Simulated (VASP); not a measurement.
Given:

```
CELL_PARAMETERS angstrom
      2.08077    -3.60400     0.00000
      2.08077     3.60400     0.00000
      0.00000     0.00000     5.70831
ATOMIC_POSITIONS crystal
  Mn 0.00000 0.00000 0.50000
  Mn 0.00000 0.00000 0.00000
  Sb 0.33333 0.66667 0.25000
  Sb 0.66667 0.33333 0.75000
```
Starting moments (μB, in the order of the record's atoms Mn Mn Sb Sb): 3.1 3.1 -0.1 -0.1.

Computed with optB88-vdW, VASP's PBE PAW potentials (set 64) (plane waves; VASP). Settings: 520 eV cut-off, 9×9×6 Γ-centred mesh, first-order Methfessel-Paxton smearing of 0.10 eV, potentials Mn_pv Sb.

**Question.** Give the stress tensor in GPa (positive for a compressed cell).

**Answer.** 
```
-3.47   0.00   0.00
 0.00  -3.47   0.00
 0.00   0.00  -3.48
```
The pressure is its mean diagonal, -3.47 GPa.

The compound is MnSb in the NiAs type structure. This cell is one point of a volume scan, at 1.06 of the reference volume.
